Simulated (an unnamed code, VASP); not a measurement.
# PtS2 in two plane-wave programs, part 2 of 2

Aim: how closely do two programs agree when they are given the same cell, functional and k mesh? The cell is taken from a series of runs on this material, whose earlier steps may have relaxed, scaled, displaced or heated it; both programs get it as it stands.

VASP 6.6.1 and the unnamed code.

So far: Set-up; VASP: zone-centre phonons, PBE, pair 1.

## Step 3: unnamed code: zone-centre phonons, PBE, pair 1

Level of this step: the unnamed code beside VASP: Kohn-Sham DFT, plane waves, PBE (unnamed code).

The unnamed code runs on its PAW soft_1 files.

The same cell, functional, mesh and smearing now go to the unnamed code, which takes its cutoff from its data sets.

The input, input.yaml:

```yaml
crystal:
  lattice:
    - [3.5549436484, 0.0, 0.0]
    - [-1.7774718242, 3.0183054005, 0.0]
    - [0.0, 0.0, 30.0]
  atoms:
    - { symbol: Pt, position: [0.3158081431, 0.6316162862, 0.3333333333] }
    - { symbol: S, position: [0.6754292618, 0.3508585236, 0.3789207942] }
    - { symbol: S, position: [0.6754292618, 0.3508585236, 0.2877458725] }
  periodic: [true, true, false]
kpoints:
  mp_grid: { grid: [15, 15, 1] }
hamiltonian:
  xc: pbe
  pseudopotentials: { kind: paw, paw: { folder: soft_1 } }
scf:
  occupations: { method: methfessel_paxton, width: 0.2 }
output:
  eigenvalues: true
phonons:
  method: dfpt
```

Command:

```console
dft run input.yaml --threads 4 --pin off --max-ram 16384MiB --backend cpu --events-out ev --progress --plain --runs-dir out
```

Numbers of over 12 decimals in the logs are rounded to 6 here.

Output:

```text
zone centre: on kpoints.mp_grid the ground state, and the responses unless they are solved on pairs of k-points, stand on 64 of the mesh's 225 k-points, reduced under 2 symmetry operations, with k and −k counted as one. Each operation leaves every solved displacement unchanged or reverses it
Engine: dft, aarch64-unknown-linux-gnu
Pseudopotentials: kind: paw
Pseudopotential: Pt, paw, valence charge 18, recommended cutoff 420 eV (normal), soft_1/Pt.paw
Pseudopotential: S, paw, valence charge 6, recommended cutoff 420 eV (normal), soft_1/S.paw
Functional definition: PBE
  parameter kappa = 0.804
  parameter beta = 0.066725
  exchange = pbe_x(kappa = kappa, mu = beta*pi^2/3)
  correlation = pbe_c(beta = beta)
Crystal: 3 atoms, lattice volume = 321.897 Å³
Basis set: ecut = 420 eV, 6259 PW (Γ), exchange–correlation on 48×48×432 points (8 copies of the dense FFT grid, shifted against one another)
Bands: 19, of which v1, the nominal top of the filled ones, is band 15 counted from 1 (14 counted from 0)
Symmetry: 4 space group operations
k-points: 64 of 225 (irreducible under 2 space group operations, time reversal used)
Non-local potential: Pt, projectors of the file, l = 0: 3, l = 1: 2, l = 2: 2, l = 3: 1
Non-local potential: S, projectors of the file, l = 0: 2, l = 1: 2, l = 2: 1
PAW form: soft (Blöchl's): semilocal exchange-correlation on the pseudo side does not see the compensation charge
PAW one-centre angular grid: Pt, 590 points (default); XC on 64 Gauss nodes
PAW one-centre angular grid: S, 110 points (default); XC on 64 Gauss nodes
Initial density: superposition of atomic densities (neutral atoms: chi_scale 0, normalization atom)
Initial wavefunctions: pseudopotential atomic-orbital guess
Functional: x = pbe(κ = 0.804, μ = 0.219515), c = pbe(β = 0.066725)
SCF iter   1: F=—  HF=-14329.200762 eV  |F-HF|=—  |Δ(HF+E_count)|=         —  Δρ=3.79e-2  dr2=6.39e0  ethr=3.10e-3  ⟨swp⟩=15.7  Hψ=11814  notcnv=0
preconditioner: auto → LDOS  [metal: Δε(μ)=0.011 eV  Ē_g=8.545 eV  σ=0.200 eV  W_gap=0.05  n_scr=16 (ndim 8)  ℏωp=9.7 eV  f_vac=0.779  D(μ)=2.52/eV (n_scr^D=10)  β→1.0]
SCF iter   2: F=—  HF=-14328.330899 eV  |F-HF|=—  |Δ(HF+E_count)|=   8.70e-1  S|Δr|=    0.00e0  Δρ=1.42e-2  dr2=5.06e-1  ethr=3.10e-3  ⟨swp⟩=3.7  Hψ=3539  notcnv=0
SCF iter   3: F=—  HF=-14328.208280 eV  |F-HF|=—  |Δ(HF+E_count)|=   1.23e-1  S|Δr|=    0.00e0  Δρ=6.98e-3  dr2=2.14e-1  ethr=1.69e-3  ⟨swp⟩=3.0  Hψ=3292  notcnv=0
SCF iter   4: F=—  HF=-14328.159336 eV  |F-HF|=—  |Δ(HF+E_count)|=   4.89e-2  S|Δr|=    0.00e0  Δρ=1.18e-3  dr2=9.95e-3  ethr=7.12e-4  ⟨swp⟩=3.2  Hψ=2865  notcnv=0
SCF iter   5: F=—  HF=-14328.157646 eV  |F-HF|=—  |Δ(HF+E_count)|=   1.69e-3  S|Δr|=    0.00e0  Δρ=3.55e-4  dr2=1.51e-4  ethr=3.32e-5  ⟨swp⟩=3.6  Hψ=3005  notcnv=0
SCF iter   6: F=—  HF=-14328.157782 eV  |F-HF|=—  |Δ(HF+E_count)|=   1.36e-4  S|Δr|=    0.00e0  Δρ=3.89e-5  dr2=5.77e-6  ethr=5.05e-7  ⟨swp⟩=3.6  Hψ=2838  notcnv=0
SCF iter   7: F=—  HF=-14328.157792 eV  |F-HF|=—  |Δ(HF+E_count)|=   9.97e-6  S|Δr|=    0.00e0  Δρ=1.22e-5  dr2=5.97e-7  ethr=1.92e-8  ⟨swp⟩=3.7  Hψ=2944  notcnv=0
SCF iter   8: F=—  HF=-14328.157897 eV  |F-HF|=—  |Δ(HF+E_count)|=   1.05e-4  S|Δr|=    0.00e0  Δρ=3.44e-6  dr2=5.20e-8  ethr=1.99e-9  ⟨swp⟩=2.9  Hψ=2469  notcnv=0
SCF iter   9: F=—  HF=-14328.157898 eV  |F-HF|=—  |Δ(HF+E_count)|=   5.78e-8  S|Δr|=    0.00e0  Δρ=6.87e-7  dr2=1.54e-9  ethr=1.73e-10  ⟨swp⟩=3.6  Hψ=2824  notcnv=0
SCF iter  10: F=—  HF=-14328.157898 eV  |F-HF|=—  |Δ(HF+E_count)|=   1.71e-8  S|Δr|=    0.00e0  Δρ=1.56e-7  dr2=6.89e-11  ethr=5.14e-12  ⟨swp⟩=3.7  Hψ=3006  notcnv=0
SCF iter  11: F=-14328.157898 eV  HF=-14328.157898 eV  |F-HF|=3.89e-10  |Δ(HF+E_count)|=   3.18e-9  S|Δr|=    0.00e0  Δρ=4.15e-8  dr2=5.99e-12  ethr=1.00e-12  ⟨swp⟩=18.2  Hψ=11462  notcnv=0
SCF 1 converged in 11 iterations: F = -14328.157898 eV  dr2 = 5.99e-12
  greatest PAW one-centre occupation: 1.000 electrons in one spin orbital (limit 2), on the Pt atom at site 0 (counted from 0), in its partial waves of l = 0
DFPT response loops at Γ: preconditioner auto → none (partly filled bands, converged f_vac=0.782); β = 0.50; Broyden in place of MSR1
SCF converged after 11 iterations
Stability not checked: this state was not tested for a lower state beside it, because cold or Methfessel-Paxton smearing, or corrected tetrahedra, fill the levels in a way that the test cannot read (fill_not_monotonic; see scf.lower_state_search)
Free energy (F): -14328.157898 eV
Harris-Foulkes:  -14328.157898 eV  (|F-HF|=3.89e-10)
Internal energy: -14328.156285 eV  (E = F + TS)
E sigma→0 (E₀):  -14328.157494 eV
Entropy (-TS):   -0.001613 eV (-0.538 meV/atom)
Fermi energy:    -5.246391 eV
--- Per-component energies (eV) ---
  E_band       = -795.853796
  E_kinetic    = 803.280421
  E_local      = -50666.835716  (includes V_loc(G=0)·N_el)
  E_nonlocal   = 272.922962
  E_hartree    = 24782.180469
  E_xc         = -407.259963
  E_vxc        = -432.975863  (∫ρ·V_xc dr)
  E_paw        = -10700.641662  (= ΣΔE_a)
  E_vpaw       = -336.607943  (= ΣTr[D̂ρ^β])
  E_aug_tail   = 0.001105  (compensation charges beyond the density's cutoff)
  E_ewald      = 21588.196100
  E_smearing   = -0.001613  (= −TS)
  E_closure    = 0.000000  (closes the sum)
  Σ components = -14328.157898   (vs F -14328.157898, Δ=0.00e0)
--- Band table (eV; the first three rows and the last of 64) ---
  k-point 0: bands = [... 11 lower, -7.4353, -6.5504, -5.3529, -4.8881, -4.3166, -4.2590, -2.0671, -0.4336]
  k-point 1: bands = [... 11 lower, -7.4796, -6.5045, -5.4557, -4.9625, -4.4844, -4.2196, -1.8199, -0.3664]
  k-point 2: bands = [... 11 lower, -7.6131, -6.4677, -5.6080, -5.1683, -4.8593, -4.1127, -1.2437, -0.1698]
  k-point 63: bands = [... 11 lower, -8.8342, -7.7060, -7.4877, -5.8681, -5.0334, -3.5560, -0.2862, 1.4480]
--- Phonons (Γ-DFPT): 6 representative perturbations + reference, on 64 of 225 k-points (Σ response iterations 35) ---
  k mesh reduced under 2 symmetry operations, with k and −k counted as one. Each operation leaves every solved displacement unchanged or reverses it
  ASR residual: 9.436e-5 → 0.000e0 eV/Å²; symmetrization residual: 7.074e-6 eV/Å²
  ASR residual per site (eV/Å²): 9.44e-5 1.91e-5 1.91e-5
  Γ frequencies (cm⁻¹): -105.58 0.00 0.00 0.00 126.53 146.74 165.81 170.62 305.06
  non-analytic LO–TO correction: not included (Born effective charges unavailable; polar crystals: no LO–TO splitting at Γ)
```

It took 97 s on 4 threads of Arm Neoverse V1, shared host; peak memory 1.5 GiB.

## Step 4: Side by side

Known differences besides the potentials themselves: the unnamed code cuts the interaction across the vacuum, VASP repeats the sheet without a dipole correction; the data sets hold 30 valence electrons in the unnamed code (on its PAW soft_1 files) and 22 in VASP; the cutoff is 420 eV in the unnamed code and 500 eV in VASP. Total energies have different zeros and are not compared.

Compared:

| quantity | unnamed code | VASP | difference |
| --- | --- | --- | --- |
| optical mode 1 (imaginary, printed as negative) (cm⁻¹) | -105.6 | -103.6 | -1.9 |
| optical mode 2 (cm⁻¹) | 126.5 | 125.8 | +0.60 % |
| optical mode 3 (cm⁻¹) | 146.7 | 146.2 | +0.35 % |
| optical mode 4 (cm⁻¹) | 165.8 | 167.8 | -1.16 % |
| optical mode 5 (cm⁻¹) | 170.6 | 171.1 | -0.28 % |
| optical mode 6 (cm⁻¹) | 305.1 | 303.4 | +0.56 % |

Modes are paired by rising frequency, not by their patterns, so a pair may set unlike modes beside each other; they are those without the splitting of longitudinal modes. Where the cell holds vacuum, a pressure given here is an average over it and none of the material.

## Step 5: VASP: zone-centre phonons, PBE, pair 2

Second derivatives magnify differences that forces hide, and they need a tight electronic threshold.

The input, INCAR:

```
SYSTEM = PtS2
PREC = Accurate
ENCUT = 500
EDIFF = 1E-08
NELM = 120
ISMEAR = 1
SIGMA = 0.2
LREAL = .FALSE.
ALGO = Normal
GGA = PE
NBANDS = 17
LASPH = .TRUE.
LORBIT = 11
LWAVE = .FALSE.
LCHARG = .FALSE.
ISIF = 2
IBRION = 8
GGA_COMPAT = .FALSE.
NELMDL = -8
KPAR = 2
```

The input, POSCAR:

```
PtS2
1.0
    3.4852388710      0.0000000000      0.0000000000
   -1.7426194355      3.0786715085      0.0000000000
    0.0000000000      0.0000000000     30.0000000000
Pt S
1 2
Direct
    0.3456286611      0.6912573222      0.3333333333
    0.6605190028      0.3210380056      0.3788966281
    0.6605190028      0.3210380056      0.2877700384
```

The input, KPOINTS:

```
Automatic mesh
0
Gamma
15 15 1
0 0 0
```

PAW data sets: Pt and S (PBE family, release 64).

Command:

```console
mpirun -np 2 vasp_std
```

Output:

```text
[... set-up lines as in an earlier step ...]
 entering main loop
       N       E                     dE             d eps       ncg     rms          rms(c)
DAV:   1     0.173091402995E+03    0.17309E+03   -0.68381E+03  2176   0.883E+02
DAV:   2     0.538952169068E+01   -0.16770E+03   -0.15972E+03  3647   0.162E+02
DAV:   3    -0.143274398080E+02   -0.19717E+02   -0.19520E+02  2762   0.703E+01
DAV:   4    -0.147122645092E+02   -0.38482E+00   -0.38248E+00  3040   0.117E+01
[...]
DAV:  28    -0.136653352049E+02   -0.35247E-07    0.10131E-10  2398   0.438E-05    0.120E-05
DAV:  29    -0.136653352438E+02   -0.38933E-07   -0.55967E-11  2241   0.498E-05    0.555E-05
DAV:  30    -0.136653352499E+02   -0.60593E-08    0.20864E-10  2343   0.283E-05
   1 F= -.13665335E+02 E0= -.13665413E+02  d E =0.232321E-03
 Linear response reoptimize wavefunctions to high precision
DAV:   1    -0.136653352538E+02   -0.38663E-08    0.22729E-10  1954   0.155E-05
DAV:   2    -0.136653352538E+02    0.90949E-12    0.24504E-10  2337   0.476E-06
 Linear response DOF=           6
 Linear response progress:
[...]
RMM:  15    -0.969645253297E-01    0.33658E-07    0.85527E-08  4170   0.797E-05    0.584E-06
RMM:  16    -0.969645157139E-01    0.96158E-08    0.11600E-07  4246   0.628E-05    0.363E-06
RMM:  17    -0.969645137263E-01    0.19876E-08    0.83060E-08  4239   0.602E-05    0.216E-06
 first order change of Fermi-energy   0.38795E+00
 force on displaced ion       2 direction 2 :  -0.000  -2.986  -1.242
 Linear response progress:
  Degree of freedom:   6/  6
       N       E                     dE             d eps       ncg     rms          rms(c)
RMM:   1    -0.143892577024E+00   -0.14389E+00    0.99372E-04  4977   0.197E+00
RMM:   2    -0.142134529249E+00    0.17580E-02   -0.25771E-03  3626   0.324E-01    0.312E-01
RMM:   3    -0.142290636980E+00   -0.15611E-03   -0.12272E-03  3904   0.156E-01    0.205E-01
RMM:   4    -0.142153792246E+00    0.13684E-03   -0.16793E-03  4005   0.164E-01    0.175E-01
[...]
RMM:  20    -0.141636935823E+00   -0.13774E-09    0.17205E-07  4018   0.607E-05    0.395E-07
RMM:  21    -0.141636936532E+00   -0.70891E-09    0.18264E-07  4018   0.569E-05    0.288E-07
RMM:  22    -0.141636936865E+00   -0.33327E-09    0.17651E-07  3783   0.562E-05    0.976E-08
 first order change of Fermi-energy  -0.10171E+01
 force on displaced ion       2 direction 3 :   0.000  -1.231  -5.856
 Linear response finished
```

OUTCAR, selected parts (step 5):

```text
  Total       -0.6458733     -0.1075017     -0.1486432      0.0000000      0.0000000      0.0000000
  in kB       -3.2147023     -0.5350678     -0.7398411      0.0000000      0.0000000      0.0000000
  external PRESSURE =      -1.4965371 kB  Pullay stress =       0.0000000 kB

 POSITION                                       TOTAL-FORCE (eV/Angst)
 -----------------------------------------------------------------------------------
      0.00000      2.12815     10.00000        -0.000000      0.008824      0.000000
      1.74262      0.98837     11.36690         0.000000     -0.004412     -0.044267
      1.74262      0.98837      8.63310         0.000000     -0.004412      0.044267
 -----------------------------------------------------------------------------------
    total drift:                                0.000000      0.000183      0.000023

[... 1 part as in an earlier step ...]

[... 1 further part left out ...]
```

## Step 6: unnamed code: zone-centre phonons, PBE, pair 2

The same cell, functional, mesh and smearing now go to the unnamed code, which takes its cutoff from its data sets.

The cell is taken from a series of runs on this material, whose earlier steps may have relaxed, scaled, displaced or heated it; both programs get it as it stands.

input.yaml, the sections that differ from step 3:

```yaml
crystal:
  lattice:
    - [3.485238871, 0.0, 0.0]
    - [-1.7426194355, 3.0786715085, 0.0]
    - [0.0, 0.0, 30.0]
  atoms:
    - { symbol: Pt, position: [0.3456286611, 0.6912573222, 0.3333333333] }
    - { symbol: S, position: [0.6605190028, 0.3210380056, 0.3788966282] }
    - { symbol: S, position: [0.6605190028, 0.3210380056, 0.2877700385] }
  periodic: [true, true, false]
# kpoints, hamiltonian, scf, output, phonons: as in step 3
```

Command:

```console
dft run input.yaml --threads 4 --pin off --max-ram 16384MiB --backend cpu --events-out ev --progress --plain --runs-dir out
```

Output:

```text
[...]
Crystal: 3 atoms, lattice volume = 321.897 Å³
Basis set: ecut = 420 eV, 6255 PW (Γ), exchange–correlation on 48×48×432 points (8 copies of the dense FFT grid, shifted against one another)
Bands: 19, of which v1, the nominal top of the filled ones, is band 15 counted from 1 (14 counted from 0)
Symmetry: 4 space group operations
k-points: 64 of 225 (irreducible under 2 space group operations, time reversal used)
[...]
k-point 2: bands = [... 11 lower, -7.7713, -6.4774, -5.2505, -4.9663, -4.8915, -4.6430, -1.4244, -0.2102]
  k-point 63: bands = [... 11 lower, -8.6535, -7.7489, -7.1006, -5.9514, -4.6244, -3.9128, -0.4315, 1.3318]
[...]
ASR residual: 3.233e-5 → 0.000e0 eV/Å²; symmetrization residual: 8.911e-6 eV/Å²
  ASR residual per site (eV/Å²): 3.23e-5 1.43e-5 1.43e-5
  Γ frequencies (cm⁻¹): -62.20 -53.35 0.00 0.00 0.00 116.08 184.93 194.49 303.86
[...]
[key lines of the parts left out:]
SCF converged after 12 iterations
Free energy (F): -14328.154172 eV
Fermi energy:    -5.191170 eV
```

Elapsed: 98 s, on 4 threads of Arm Neoverse V1, shared host; peak memory 1.5 GiB.

## Step 7: Differences

What differs besides the data sets and the points named for the pairs above, as far as they apply: the data sets hold 30 valence electrons in the unnamed code (on its PAW soft_1 files) and 22 in VASP. Total energies have different zeros and are not compared.

Both answers:

| quantity | unnamed code | VASP | difference |
| --- | --- | --- | --- |
| optical mode 1 (imaginary, printed as negative) (cm⁻¹) | -62.2 | -68.4 | +6.2 |
| optical mode 2 (imaginary, printed as negative) (cm⁻¹) | -53.4 | -48.1 | -5.3 |
| optical mode 3 (cm⁻¹) | 116.1 | 116.9 | -0.71 % |
| optical mode 4 (cm⁻¹) | 184.9 | 184.6 | +0.18 % |
| optical mode 5 (cm⁻¹) | 194.5 | 195.4 | -0.45 % |
| optical mode 6 (cm⁻¹) | 303.9 | 302.2 | +0.54 % |

Modes are paired by rising frequency, not by their patterns, so a pair may set unlike modes beside each other; they are those without the splitting of longitudinal modes. Where the cell holds vacuum, a pressure given here is an average over it and none of the material.

## Step 8: What came out

```yaml
r_m_s_difference_of_the_optical_zone_centre_modes_each_program_s_sorted_by_frequency_zone_centre_phonons_pbe_pair_1: 1.4 cm⁻¹
difference_in_optical_mode_4_zone_centre_phonons_pbe_pair_1: -1.2 %
r_m_s_difference_of_the_optical_zone_centre_modes_each_program_s_sorted_by_frequency_zone_centre_phonons_pbe_pair_2: 3.4 cm⁻¹
difference_in_optical_mode_3_zone_centre_phonons_pbe_pair_2: -0.7 %
```

The r.m.s. difference of the optical zone-centre modes, each program's sorted by frequency is 1.4 cm⁻¹ (zone-centre phonons, PBE, pair 1). The data sets hold unlike numbers of valence electrons (30 in the unnamed code and 22 in VASP), so part of the differences may come from the potentials. Among the rows given in per cent, the largest difference of the zone-centre phonons, PBE, pair 1 pair is in optical mode 4, -1.2 %. Among the rows given in per cent, the largest difference of the zone-centre phonons, PBE, pair 2 pair is in optical mode 3, -0.7 %. Such differences can come from data sets, numerical settings and the points named under the comparisons, not from the functional's error against experiment.

[Lines on the potential files, build, host, timing and source positions are cut from VASP's logs without a mark.]

[Logs are printed without paths, hosts, clocks, repeated set-up lines and the standing remarks that a program may print on its own settings, such as how far it seeks lower states.]

[Hosts, paths, dates, database ids (printed as entryN), source tags and the programs' standing remarks are cut or masked in the printed files.]

[VASP runs that did not converge can be left out without a line of their own.]
